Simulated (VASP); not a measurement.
CdI2 (1T layered) is relaxed at rising pressure, each step from the one before. Symmetry mostly holds the structure type, and other phases were not tried. The mesh follows the cell, and a change of mesh leaves a small step in the series.

Consider the following.

```cif
data_CdI2
_chemical_formula_sum 'Cd1 I2'
_space_group_name_H-M_alt 'P 1'
_space_group_IT_number 1
_cell_length_a 4.33048
_cell_length_b 4.33048
_cell_length_c 7.72974
_cell_angle_alpha 90.000
_cell_angle_beta 90.000
_cell_angle_gamma 120.000
loop_
_space_group_symop_operation_xyz
  'x, y, z'
loop_
_atom_site_label
_atom_site_type_symbol
_atom_site_fract_x
_atom_site_fract_y
_atom_site_fract_z
_atom_site_occupancy
Cd1 Cd 0.00000 0.00000 0.00000 1
I1 I 0.33333 0.66667 0.22268 1
I2 I 0.66667 0.33333 0.77732 1
```

Method: PBE GGA, VASP's PBE PAW potentials (set 64) (plane waves; VASP). Run with 500 eV cut-off, 6×6×3 Γ-centred mesh, Gaussian smearing of 0.050 eV, potentials Cd I.

Without a dispersion term in the relaxation, distances and binding between the weakly bound layers, chains or molecules are unreliable, and so is what depends on them.

Energy and stress use the plane-wave basis of the starting cell.

```
P (GPa)  V (Å³/atom)  H − H(0) (eV/atom)  space group  k-mesh
-------  -----------  ------------------  -----------  ------
0              41.85               0.000        P-3m1   6×6×3
5                  …                   …        P-3m1   7×7×4
20                 …                   …        P-3m1   7×7×4
30             23.46               5.234        P-3m1   7×7×4
45             21.32               7.323        P-3m1   7×7×4
```

Some entries are withheld; supply them.

- 20, V (Å³/atom): 25.53
- 20, H − H(0) (eV/atom): 3.710
- 5, V (Å³/atom): 31.79
- 5, H − H(0) (eV/atom): 1.084

Pressures at which the relaxation failed are left out.

The compound is CdI2 in the 1T layered structure.
